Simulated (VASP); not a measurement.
# Mesh, vacuum, cutoff and functional for V(111), part 4 of 6

How far does the level below the vacuum of V(111) depend on the numerical settings, and how far on the functional?

VASP 6.6.1, plane waves and PAW; the level of theory is named at each step.

Still holding for the runs below: The magnetic state follows from one typed start and may not be the lowest.

So far. Step 5 (Another mesh, mesh points along a 12, k-mesh 12×12×1): Against the base run its depth below the vacuum changes by +0.00 eV and the energy by -0.2 meV an atom. Step 9 (Another vacuum, vacuum width 24): Against the base run its depth below the vacuum changes by +0.00 eV and the energy by -0.0 meV an atom.

### Step 11. A lower cutoff, ENCUT 210

Level of this step: PBE, spin-polarised from a ferromagnetic start; plane waves and PAW (V) (VASP).

A lower cutoff is cheaper, and the test is whether a potential difference survives it better than the total energy.

File INCAR:

```
SYSTEM = V
PREC = Normal
ENCUT = 210
EDIFF = 1E-06
NELM = 120
ISMEAR = 1
SIGMA = 0.1
LREAL = .FALSE.
ALGO = Normal
GGA = PE
NBANDS = 44
ISPIN = 2
MAGMOM = 2 2 2 2 2 2 2 2 2 2 2
LMAXMIX = 4
LORBIT = 11
LWAVE = .FALSE.
LCHARG = .FALSE.
KPAR = 4
IDIPOL = 3
LDIPOL = .TRUE.
DIPOL = 0.5 0.5 0.5
LVHAR = .TRUE.
LVACPOTAV = .TRUE.
```

File POSCAR:

```
V
1.0
    4.2709249584      0.0000000000      0.0000000000
    2.1354624792      3.6987295116      0.0000000000
    0.0000000000      0.0000000000     26.7179890648
V
11
Direct
    0.6666666667      0.6666666667      0.3368516986
    0.0000000000      0.0000000000      0.3694813589
    0.3333333333      0.3333333333      0.4021110192
    0.6666666667      0.6666666667      0.4347406794
    0.0000000000      0.0000000000      0.4673703397
    0.3333333333      0.3333333333      0.5000000000
    0.6666666667      0.6666666667      0.5326296603
    0.0000000000      0.0000000000      0.5652593206
    0.3333333333      0.3333333333      0.5978889808
    0.6666666667      0.6666666667      0.6305186411
    0.0000000000      0.0000000000      0.6631483014
```

File KPOINTS:

```
Automatic mesh
0
Gamma
9 9 1
0 0 0
```

The projector-augmented-wave data sets are V (PBE family, release 64).

Command:

```
$ mpirun -np 4 vasp_std
```

The log of the run:

```text
[... set-up lines as in an earlier step ...]
 entering main loop
       N       E                     dE             d eps       ncg     rms          rms(c)
DAV:   1     0.282467625621E+03    0.28247E+03   -0.11189E+04  2128   0.562E+02
DAV:   2    -0.663081735812E+02   -0.34878E+03   -0.32529E+03  2124   0.226E+02
DAV:   3    -0.106579084799E+03   -0.40271E+02   -0.37280E+02  3412   0.800E+01
DAV:   4    -0.109272074640E+03   -0.26930E+01   -0.26084E+01  3220   0.295E+01
[...]
DAV:  53    -0.927182657101E+02   -0.45225E-05   -0.58496E-07  1652   0.281E-03    0.181E-03
DAV:  54    -0.927182680618E+02   -0.23517E-05   -0.47053E-07  1560   0.265E-03    0.155E-03
DAV:  55    -0.927182686330E+02   -0.57121E-06   -0.15960E-07  1376   0.198E-03
 [... a notice as in an earlier step ...]

   1 F= -.92718269E+02 E0= -.92718414E+02  d E =0.437195E-03  mag=     4.1586
```

It took 90 s on 4 MPI ranks of AMD EPYC 7R13 (Zen 3), shared host; peak memory 0.89 GiB; 5.9 min of CPU time.

From OUTCAR (step 11):

```text
  Total      -11.2727645    -11.2727645    -11.1857072      0.0000000     -0.0000000      0.0000000
  in kB      -42.7920150    -42.7920150    -42.4615407      0.0000000     -0.0000000      0.0000000
  external PRESSURE =     -42.6818569 kB  Pullay stress =       0.0000000 kB

 POSITION                                       TOTAL-FORCE (eV/Angst)
 -----------------------------------------------------------------------------------
      4.27092      2.46582      9.00000        -0.000000     -0.000000      0.958395
      0.00000      0.00000      9.87180         0.000000      0.000000      0.919106
      2.13546      1.23291     10.74360         0.000000      0.000000     -0.393263
      4.27092      2.46582     11.61540         0.000000      0.000000     -0.386382
      0.00000      0.00000     12.48720        -0.000000     -0.000000     -0.254499
      2.13546      1.23291     13.35899         0.000000      0.000000      0.000000
      4.27092      2.46582     14.23079         0.000000      0.000000      0.254499
      0.00000      0.00000     15.10259         0.000000      0.000000      0.386382
      2.13546      1.23291     15.97439        -0.000000     -0.000000      0.393263
      4.27092      2.46582     16.84619         0.000000     -0.000000     -0.919106
      0.00000      0.00000     17.71799         0.000000      0.000000     -0.958395
 -----------------------------------------------------------------------------------
    total drift:                                0.000000      0.000000      0.000666

  FREE ENERGIE OF THE ION-ELECTRON SYSTEM (eV)
  ---------------------------------------------------
  free  energy   TOTEN  =       -92.7182686330 eV

  energy  without entropy=      -92.7187058276  energy(sigma->0) =      -92.71841436

 magnetization (x)
# of ion       s       p       d       tot
------------------------------------------
    1        0.046   0.049   2.074   2.169
    2        0.008   0.048   0.055   0.111
    3       -0.023  -0.047  -0.618  -0.688
    4        0.004   0.013   0.228   0.245
    5        0.005   0.010   0.062   0.077
    6       -0.003  -0.006  -0.061  -0.071
    7        0.005   0.010   0.062   0.077
    8        0.004   0.013   0.228   0.245
    9       -0.023  -0.047  -0.618  -0.688
   10        0.008   0.048   0.055   0.111
   11        0.046   0.049   2.074   2.169
--------------------------------------------------
tot          0.077   0.141   3.541   3.759

[... 1 part as in an earlier step ...]

[... 2 further parts left out ...]
[key lines of the parts left out:]
E-fermi :  -0.1184
```

Numbers from this step:

- electronic cycles: 55
- free energy (TOTEN): -92.7183 eV
- energy at zero smearing: -92.7184 eV
- Fermi energy: -0.1184 eV
- moment of the cell, from the last line of the log: 4.159 μB
- dipole moment: 0, 0, 9.00e-6 e·Å
- vacuum levels: 3.619, 3.619 eV
- work functions of the upper and lower face: 3.737, 3.737 eV
- highest filled level below the vacuum: 3.737 eV

Against the base run its depth below the vacuum changes by -0.01 eV and the energy by -4.7 meV an atom.

### Step 12. A lower cutoff, ENCUT 280

Edit INCAR of step 11 so:

```diff
@@ -2,3 +2,3 @@
 PREC = Normal
-ENCUT = 210
+ENCUT = 280
 EDIFF = 1E-06
```

POSCAR is that of step 11.

KPOINTS is that of step 11.

Command:

```
$ mpirun -np 4 vasp_std
```

The log of the run:

```text
[... set-up lines as in an earlier step ...]
 entering main loop
       N       E                     dE             d eps       ncg     rms          rms(c)
DAV:   1     0.336069707319E+03    0.33607E+03   -0.12755E+04  2112   0.707E+02
DAV:   2    -0.565801296475E+02   -0.39265E+03   -0.36608E+03  2112   0.242E+02
DAV:   3    -0.105615294333E+03   -0.49035E+02   -0.45158E+02  3448   0.972E+01
DAV:   4    -0.109241843577E+03   -0.36265E+01   -0.35007E+01  3320   0.379E+01
[...]
DAV:  53    -0.926807775559E+02   -0.32091E-05   -0.10323E-06  1828   0.304E-03    0.163E-03
DAV:  54    -0.926807785692E+02   -0.10133E-05   -0.19398E-07  1596   0.267E-03    0.135E-03
DAV:  55    -0.926807792681E+02   -0.69894E-06   -0.15375E-07  1532   0.167E-03
 [... a notice as in an earlier step ...]

   1 F= -.92680779E+02 E0= -.92680918E+02  d E =0.415154E-03  mag=     4.1563
```

It took 2.3 min on 4 MPI ranks; peak memory 1.1 GiB; 9 min of CPU time.

OUTCAR, selected parts (step 12):

```text
  Total      -11.1877126    -11.1877126    -11.1110056      0.0000000      0.0000000      0.0000000
  in kB      -42.4691532    -42.4691532    -42.1779693      0.0000000      0.0000000      0.0000000
  external PRESSURE =     -42.3720919 kB  Pullay stress =       0.0000000 kB

 POSITION                                       TOTAL-FORCE (eV/Angst)
 -----------------------------------------------------------------------------------
      4.27092      2.46582      9.00000        -0.000000      0.000000      0.963110
      0.00000      0.00000      9.87180         0.000000      0.000000      0.921342
      2.13546      1.23291     10.74360        -0.000000      0.000000     -0.392606
      4.27092      2.46582     11.61540        -0.000000      0.000000     -0.388565
      0.00000      0.00000     12.48720        -0.000000     -0.000000     -0.252853
      2.13546      1.23291     13.35899         0.000000      0.000000     -0.000000
      4.27092      2.46582     14.23079         0.000000      0.000000      0.252853
      0.00000      0.00000     15.10259         0.000000      0.000000      0.388565
      2.13546      1.23291     15.97439         0.000000      0.000000      0.392606
      4.27092      2.46582     16.84619        -0.000000     -0.000000     -0.921342
      0.00000      0.00000     17.71799         0.000000     -0.000000     -0.963110
 -----------------------------------------------------------------------------------
    total drift:                               -0.000000     -0.000000     -0.000000

  FREE ENERGIE OF THE ION-ELECTRON SYSTEM (eV)
  ---------------------------------------------------
  free  energy   TOTEN  =       -92.6807792681 eV

  energy  without entropy=      -92.6811944217  energy(sigma->0) =      -92.68091765

 magnetization (x)
# of ion       s       p       d       tot
------------------------------------------
    1        0.046   0.049   2.076   2.171
    2        0.008   0.048   0.054   0.110
    3       -0.023  -0.047  -0.618  -0.688
    4        0.004   0.013   0.228   0.245
    5        0.005   0.010   0.062   0.077
    6       -0.003  -0.006  -0.062  -0.072
    7        0.005   0.010   0.062   0.077
    8        0.004   0.013   0.228   0.245
    9       -0.023  -0.047  -0.618  -0.688
   10        0.008   0.048   0.054   0.110
   11        0.046   0.049   2.076   2.171
--------------------------------------------------
tot          0.077   0.140   3.542   3.759

[... 1 part as in an earlier step ...]

[... 2 further parts left out ...]
[key lines of the parts left out:]
E-fermi :  -0.1190
```

Numbers from this step:

```yaml
free_energy_toten: -92.6808 eV
energy_at_zero_smearing: -92.6809 eV
fermi_energy: -0.119 eV
moment_of_the_cell_from_the_last_line_of_the_log: 4.156 μB
dipole_moment: 0, 0, 0 e·Å
vacuum_levels: 3.625, 3.625 eV
work_functions_of_the_upper_and_lower_face: 3.744, 3.744 eV
highest_filled_level_below_the_vacuum: 3.744 eV
```

Against the base run its depth below the vacuum changes by +0.00 eV and the energy by -1.2 meV an atom.

### Step 13. Another smearing width, SIGMA 0.02

The width trades sharpness at the Fermi level against the mesh needed.

Edit INCAR of step 12 so:

```diff
@@ -2,3 +2,3 @@
 PREC = Normal
-ENCUT = 280
+ENCUT = 350
 EDIFF = 1E-06
@@ -6,3 +6,3 @@
 ISMEAR = 1
-SIGMA = 0.1
+SIGMA = 0.02
 LREAL = .FALSE.
```

POSCAR is that of step 12.

KPOINTS is that of step 12.

Command:

```
$ mpirun -np 4 vasp_std
```

The log of the run:

```text
[... set-up lines as in an earlier step ...]
 entering main loop
       N       E                     dE             d eps       ncg     rms          rms(c)
DAV:   1     0.367830295837E+03    0.36783E+03   -0.14453E+04  2112   0.834E+02
DAV:   2    -0.516257438470E+02   -0.41946E+03   -0.39063E+03  2112   0.245E+02
DAV:   3    -0.104980247062E+03   -0.53355E+02   -0.48990E+02  3336   0.105E+02
DAV:   4    -0.109215721180E+03   -0.42355E+01   -0.40478E+01  3316   0.408E+01
[...]
DAV:  52    -0.926659768867E+02   -0.58070E-04   -0.36550E-06  2312   0.104E-02    0.699E-03
DAV:  53    -0.926659823326E+02   -0.54459E-05   -0.15643E-06  1944   0.662E-03    0.433E-03
DAV:  54    -0.926659831665E+02   -0.83385E-06   -0.87965E-07  1648   0.660E-03
 [... a notice as in an earlier step ...]

   1 F= -.92665983E+02 E0= -.92666227E+02  d E =0.732168E-03  mag=     4.6420
```

Run time: 3.2 min. Hardware: 4 MPI ranks; peak memory 1.4 GiB; 13 min of CPU time.

Parts of OUTCAR (step 13):

```text
  Total      -11.0903334    -11.0903334    -10.7824231      0.0000000     -0.0000000      0.0000000
  in kB      -42.0994968    -42.0994968    -40.9306528      0.0000000     -0.0000000      0.0000000
  external PRESSURE =     -41.7098821 kB  Pullay stress =       0.0000000 kB

 POSITION                                       TOTAL-FORCE (eV/Angst)
 -----------------------------------------------------------------------------------
      4.27092      2.46582      9.00000        -0.000000     -0.000000      0.948887
      0.00000      0.00000      9.87180         0.000000      0.000000      0.916686
      2.13546      1.23291     10.74360         0.000000      0.000000     -0.371772
      4.27092      2.46582     11.61540        -0.000000     -0.000000     -0.431365
      0.00000      0.00000     12.48720         0.000000      0.000000     -0.262501
      2.13546      1.23291     13.35899        -0.000000     -0.000000      0.000000
      4.27092      2.46582     14.23079        -0.000000     -0.000000      0.262501
      0.00000      0.00000     15.10259         0.000000      0.000000      0.431365
      2.13546      1.23291     15.97439        -0.000000     -0.000000      0.371772
      4.27092      2.46582     16.84619        -0.000000     -0.000000     -0.916686
      0.00000      0.00000     17.71799         0.000000      0.000000     -0.948887
 -----------------------------------------------------------------------------------
    total drift:                               -0.000001     -0.000001     -0.000031

  FREE ENERGIE OF THE ION-ELECTRON SYSTEM (eV)
  ---------------------------------------------------
  free  energy   TOTEN  =       -92.6659831665 eV

  energy  without entropy=      -92.6667153341  energy(sigma->0) =      -92.66622722

 magnetization (x)
# of ion       s       p       d       tot
------------------------------------------
    1        0.046   0.051   2.080   2.177
    2        0.009   0.052   0.096   0.158
    3       -0.023  -0.042  -0.601  -0.665
    4        0.005   0.017   0.259   0.280
    5        0.006   0.018   0.123   0.147
    6       -0.002   0.005   0.023   0.026
    7        0.006   0.018   0.123   0.147
    8        0.005   0.017   0.259   0.280
    9       -0.023  -0.042  -0.601  -0.665
   10        0.009   0.052   0.096   0.158
   11        0.046   0.051   2.080   2.177
--------------------------------------------------
tot          0.083   0.198   3.938   4.220

[... 2 parts as in an earlier step ...]

[... 1 further part left out ...]
[key lines of the parts left out:]
E-fermi :  -0.1201
```

This step gave:

* electronic cycles: 54
* free energy (TOTEN): -92.6660 eV
* energy at zero smearing: -92.6662 eV
* Fermi energy: -0.1201 eV
* moment of the cell, from the last line of the log: 4.642 μB
* vacuum levels: 3.636, 3.636 eV
* work functions of the upper and lower face: 3.756, 3.756 eV
* highest filled level below the vacuum: 3.756 eV

Spin moment in the PAW sphere by atom:

| atom | spin moment in the PAW sphere (μB) |
| --- | --- |
| V1 | 2.18 |
| V2 | 0.16 |
| V3 | -0.67 |
| V4 | 0.28 |
| V5 | 0.15 |
| V6 | 0.03 |
| V7 | 0.15 |
| V8 | 0.28 |
| V9 | -0.67 |
| V10 | 0.16 |
| V11 | 2.18 |

Against the base run its depth below the vacuum changes by +0.01 eV and the energy by +0.1 meV an atom.

### Step 14. Another smearing width, SIGMA 0.4

Edit INCAR of step 13 so:

```diff
@@ -6,3 +6,3 @@
 ISMEAR = 1
-SIGMA = 0.02
+SIGMA = 0.4
 LREAL = .FALSE.
```

POSCAR is that of step 13.

KPOINTS is that of step 13.

Command:

```
$ mpirun -np 4 vasp_std
```

The log of the run:

```text
[... set-up lines as in an earlier step ...]
 entering main loop
       N       E                     dE             d eps       ncg     rms          rms(c)
DAV:   1     0.367821577755E+03    0.36782E+03   -0.14453E+04  2112   0.834E+02
DAV:   2    -0.516194362807E+02   -0.41944E+03   -0.39086E+03  2112   0.245E+02
DAV:   3    -0.104992248696E+03   -0.53373E+02   -0.49116E+02  3336   0.105E+02
DAV:   4    -0.109224644649E+03   -0.42324E+01   -0.40444E+01  3316   0.408E+01
[...]
DAV:  48    -0.926390624889E+02   -0.95026E-05   -0.12966E-06  2000   0.427E-03    0.173E-03
DAV:  49    -0.926390646800E+02   -0.21911E-05   -0.65082E-07  1752   0.295E-03    0.110E-03
DAV:  50    -0.926390654146E+02   -0.73462E-06   -0.24003E-07  1572   0.254E-03
 [... a notice as in an earlier step ...]

   1 F= -.92639065E+02 E0= -.92655769E+02  d E =0.501102E-01  mag=     3.8960
```

Elapsed: 2.9 min, on 4 MPI ranks; peak memory 1.5 GiB.

From OUTCAR (step 14):

```text
  Total      -11.2463975    -11.2463975    -10.8525813      0.0000000      0.0000000      0.0000000
  in kB      -42.6919243    -42.6919243    -41.1969772      0.0000000      0.0000000      0.0000000
  external PRESSURE =     -42.1936086 kB  Pullay stress =       0.0000000 kB

 POSITION                                       TOTAL-FORCE (eV/Angst)
 -----------------------------------------------------------------------------------
      4.27092      2.46582      9.00000         0.000000     -0.000000      1.021093
      0.00000      0.00000      9.87180        -0.000000      0.000000      0.882449
      2.13546      1.23291     10.74360        -0.000000      0.000000     -0.424978
      4.27092      2.46582     11.61540        -0.000000      0.000000     -0.417480
      0.00000      0.00000     12.48720        -0.000000      0.000000     -0.310584
      2.13546      1.23291     13.35899         0.000000     -0.000000      0.000000
      4.27092      2.46582     14.23079         0.000000      0.000000      0.310584
      0.00000      0.00000     15.10259         0.000000     -0.000000      0.417480
      2.13546      1.23291     15.97439         0.000000      0.000000      0.424978
      4.27092      2.46582     16.84619         0.000000      0.000000     -0.882449
      0.00000      0.00000     17.71799        -0.000000      0.000000     -1.021093
 -----------------------------------------------------------------------------------
    total drift:                               -0.000001     -0.000001     -0.000032

  FREE ENERGIE OF THE ION-ELECTRON SYSTEM (eV)
  ---------------------------------------------------
  free  energy   TOTEN  =       -92.6390654146 eV

  energy  without entropy=      -92.6891755776  energy(sigma->0) =      -92.65576880

 magnetization (x)
# of ion       s       p       d       tot
------------------------------------------
    1        0.047   0.051   2.088   2.187
    2        0.010   0.050   0.015   0.075
    3       -0.023  -0.049  -0.646  -0.718
    4        0.004   0.009   0.149   0.162
    5        0.005   0.008   0.026   0.039
    6       -0.001  -0.004  -0.021  -0.026
    7        0.005   0.008   0.026   0.039
    8        0.004   0.009   0.149   0.162
    9       -0.023  -0.049  -0.646  -0.718
   10        0.010   0.050   0.015   0.075
   11        0.047   0.051   2.088   2.187
--------------------------------------------------
tot          0.084   0.136   3.242   3.461

[... 2 parts as in an earlier step ...]

[... 1 further part left out ...]
[key lines of the parts left out:]
E-fermi :  -0.0792
```

This step gave:

- electronic cycles: 50
- free energy (TOTEN): -92.6391 eV
- energy at zero smearing: -92.6558 eV
- Fermi energy: -0.0792 eV
- moment of the cell, from the last line of the log: 3.896 μB
- vacuum levels: 3.605, 3.605 eV
- work functions of the upper and lower face: 3.684, 3.684 eV
- highest filled level below the vacuum: 3.684 eV

Against the base run its depth below the vacuum changes by -0.06 eV and the energy by +1.0 meV an atom.

### Step 15. Cost and result by level

Times are for 4 MPI ranks of AMD EPYC 7R13 (Zen 3), shared host. Results by setting:

| no. | run | electronic cycles | cutoff used less the lowest (eV) | free energy (TOTEN) less the lowest (eV) | pressure (GPa) | moment of the cell, from the last line of the log (μB) | time | memory (GiB) |
| --- | --- | --- | --- | --- | --- | --- | --- | --- |
| 1 | base run | 53 | 140 | 0.05121 | -4.191 | 4.156 | 3 min | 1.5 |
| 2 | series over the cutoff | 55 | 0 | 0 | -4.268 | 4.159 | 90 s | 0.89 |
| 3 | series over the cutoff | 55 | 70 | 0.03749 | -4.237 | 4.156 | 2.3 min | 1.1 |
| 4 | series over the smearing | 54 | 140 | 0.05229 | -4.171 | 4.642 | 3.2 min | 1.4 |
| 5 | series over the smearing | 50 | 140 | 0.07920 | -4.219 | 3.896 | 2.9 min | 1.5 |

(Continued in part 5 of 6.)

[Lines on the potential files, build, host, timing and source positions are cut from VASP's logs without a mark.]

[Logs are printed without paths, hosts, clocks, repeated set-up lines and the standing remarks that a program may print on its own settings, such as how far it seeks lower states.]

[Hosts, paths, dates, database ids (printed as entryN), source tags and the programs' standing remarks are cut or masked in the printed files.]

[Runs that stopped without an error message from VASP are left out.]

[In band tables of VASP the shares of atoms and orbitals are scaled to a sum of 1 inside the atoms' spheres.]
